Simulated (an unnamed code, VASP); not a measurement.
# Cross-check of H23C21 (amorphous polystyrene at 300 K) between VASP and the unnamed code, part 2 of 2

Aim: how closely do two programs agree when they are given the same cell, functional and k mesh? Of the first pair: The structure shown is the start of the unnamed-code relaxation below; VASP solves that cell, so the two are compared at the walk's first step.

VASP 6.6.1 and the unnamed code.

So far. Step 3 (VASP: single point, revPBE with D3(BJ), start cell …): The run ends at a pressure of 2.21 GPa, with forces up to 4.4 eV/Å.

## (4) Comparison

Known differences besides the potentials themselves: the cutoff is 420 eV in the unnamed code and 520 eV in VASP (PREC = Accurate, projectors in real space); the unnamed code makes its cores anew for this functional, VASP keeps those of its PBE data sets. Total energies have different zeros and are not compared.

Forces on 8 of the 176 atoms, those with the largest forces and the largest differences (eV/Å; atoms numbered as in POSCAR):

```tsv
atom	unnamed code x, y, z	VASP x, y, z
C21	2.018, 2.212, -0.947	2.024, 2.166, -0.940
C33	1.529, 3.377, 2.412	1.545, 3.405, 2.396
C42	1.010, 3.116, 1.949	1.016, 3.113, 1.935
C43	-2.830, 1.686, -0.104	-2.817, 1.681, -0.112
C58	-0.470, -2.740, -1.569	-0.471, -2.771, -1.572
C63	-0.474, -3.165, 2.002	-0.478, -3.184, 2.016
C64	0.426, 3.152, -2.421	0.425, 3.186, -2.392
C79	3.060, -1.050, -0.112	3.021, -1.030, -0.115
```

The forces differ by 14 meV/Å r.m.s., which is 1.5 % of the r.m.s. force of 0.928 eV/Å (both taken over all components).

## (5) the unnamed code: relaxation, revPBE with D3(BJ)

This run makes the geometry at which the two programs are then compared. The cell compared in this pair holds 1660.90 Å³, against 1851.57 Å³ for the pair before.

The structure compared here is the end of the unnamed-code relaxation.

This is the run of step 2 again, met here at its other cell.

## (6) VASP: single point, revPBE with D3(BJ), relaxed cell, pair 2

The same cell, functional, mesh and smearing now go to VASP, with its own data sets.

File INCAR:

```
SYSTEM = H23C21
PREC = Accurate
ENCUT = 600
EDIFF = 1E-06
NELM = 120
ISMEAR = -1
SIGMA = 0.05
LREAL = Auto
ALGO = Normal
GGA = RE
IVDW = 12
NBANDS = 337
LORBIT = 11
LWAVE = .FALSE.
LCHARG = .FALSE.
ISIF = 2
LASPH = .TRUE.
GGA_COMPAT = .FALSE.
EFERMI = MIDGAP
```

File POSCAR:

```
H23C21
1.0
   12.0576150000      0.1471190000     -0.1008080000
    0.1471190000     11.5925250000     -0.7572250000
   -0.1008080000     -0.7572250000     11.9344070000
C H
84 92
Direct
    0.8154900000      0.4426800000      0.3250000000
    0.9124800000      0.5145500000      0.2946900000
    0.0235300000      0.4453700000      0.2780200000
    0.0554700000      0.3887700000      0.3821600000
    0.0530100000      0.2678400000      0.3805200000
    0.0774500000      0.2161200000      0.4778200000
    0.1060300000      0.2846000000      0.5782500000
    0.1102400000      0.4050400000      0.5808600000
    0.0846200000      0.4565100000      0.4839900000
    0.1144300000      0.5249900000      0.2455100000
    0.2253600000      0.4631000000      0.2115000000
    0.2176200000      0.3794300000      0.1029900000
    0.1640100000      0.4119100000      0.0061500000
    0.1671200000      0.3390500000      0.9036900000
    0.2244600000      0.2320600000      0.8960500000
    0.2772100000      0.1979100000      0.9920100000
    0.2731500000      0.2709400000      0.0944800000
    0.3159500000      0.5532200000      0.1981300000
    0.3963300000      0.5805800000      0.2995200000
    0.4816100000      0.6656400000      0.2695300000
    0.5803700000      0.6250300000      0.2164100000
    0.6583000000      0.7017400000      0.1853200000
    0.6387900000      0.8214300000      0.2073500000
    0.5404100000      0.8635000000      0.2596900000
    0.4628400000      0.7863500000      0.2901900000
    0.3374900000      0.6227800000      0.4109200000
    0.4188500000      0.6560600000      0.5103400000
    0.3623000000      0.7315900000      0.6064800000
    0.2866600000      0.6873900000      0.6768400000
    0.2411000000      0.7579500000      0.7686400000
[... 140 atom lines left out ...]
    0.2133700000      0.9223200000      0.3451000000
    0.2922900000      0.8441200000      0.1577300000
    0.1733500000      0.8296700000      0.9868700000
    0.7917600000      0.9551000000      0.0223900000
    0.7954500000      0.8587200000      0.8956400000
    0.8277000000      0.8060300000      0.0244000000
```

File KPOINTS:

```
Automatic mesh
0
Gamma
1 1 1
0 0 0
```

PAW data sets: C and H (PBE family, release 64).

Launch:

```
> export OMP_NUM_THREADS=4
> mpirun -np 1 vasp_gam
```

Numbers of over 12 decimals in the logs are rounded to 6 here.

Log:

```text
[banner, memory and clock lines left out]
running    1 mpi-ranks, on    1 nodes
[...]
Offloading initialized ...    1 GPUs detected
[...]
[... a notice as in an earlier step ...]

 LDA part: xc-table for (Slater+PW92), standard interpolation
 POSCAR, INCAR and KPOINTS ok, starting setup
[...]
entering main loop
       N       E                     dE             d eps       ncg     rms          rms(c)
DAV:   1     0.297751505873E+04    0.29775E+04   -0.23701E+05   674   0.132E+03
DAV:   2    -0.800067392151E+03   -0.37776E+04   -0.35456E+04   835   0.285E+02
DAV:   3    -0.115693649625E+04   -0.35687E+03   -0.35300E+03   852   0.872E+01
DAV:   4    -0.116635104785E+04   -0.94146E+01   -0.93830E+01   868   0.159E+01
[...]
DAV:  16    -0.107143512692E+04    0.41723E-05   -0.22694E-05   852   0.143E-02    0.753E-03
DAV:  17    -0.107143512558E+04    0.13421E-05   -0.91786E-06   892   0.105E-02    0.382E-03
DAV:  18    -0.107143512647E+04   -0.88725E-06   -0.84841E-06   836   0.623E-03
   1 F= -.10958598E+04 E0= -.10958598E+04  d E =-.565933E-16
```

Parts of OUTCAR (step 6):

```text
  FREE ENERGIE OF THE ION-ELECTRON SYSTEM (eV)
  ---------------------------------------------------
  free  energy   TOTEN  =     -1095.8597559864 eV

  energy  without entropy=    -1095.8597559864  energy(sigma->0) =    -1095.85975599
```

The run ends at a pressure of -0.05 GPa, with forces up to 0.050 eV/Å.

## (7) Differences

What differs besides the data sets and the points named for the pairs above, as far as they apply: the cutoff is 420 eV in the unnamed code and 600 eV in VASP (PREC = Accurate, projectors in real space). Total energies have different zeros and are not compared.

Compared:

```tsv
quantity	unnamed code	VASP	difference
pressure (GPa)	0.01	-0.05	+0.06
gap on the k mesh (eV)	3.957	3.955	+0.002
```

The largest component of a force difference here is 37 meV/Å. A gap on the mesh is an upper bound, since the band edges may lie between its points.

## (8) Summary of results

| Property | Result |
| --- | --- |
| r.m.s. force difference (single point, revPBE with D3(BJ), start cell, pair 1) | 1.5 % of the r.m.s. force |
| r.m.s. force difference (single point, revPBE with D3(BJ), relaxed cell, pair 2) | 13 meV/Å |

In words: The r.m.s. force difference is 13 meV/Å (single point, revPBE with D3(BJ), relaxed cell, pair 2), beyond the 12 meV/Å picked in this series as the mark of a large difference. What causes the difference of the single point, revPBE with D3(BJ), relaxed cell, pair 2 pair stays open here. Such differences can come from data sets, numerical settings and the points named under the comparisons, not from the functional's error against experiment.

[Lines on the potential files, build, host, timing and source positions are cut from VASP's logs without a mark.]

[Logs are printed without paths, hosts, clocks, repeated set-up lines and the standing remarks that a program may print on its own settings, such as how far it seeks lower states.]

[Hosts, paths, dates, database ids (printed as entryN), source tags and the programs' standing remarks are cut or masked in the printed files.]

[VASP runs that did not converge can be left out without a line of their own.]
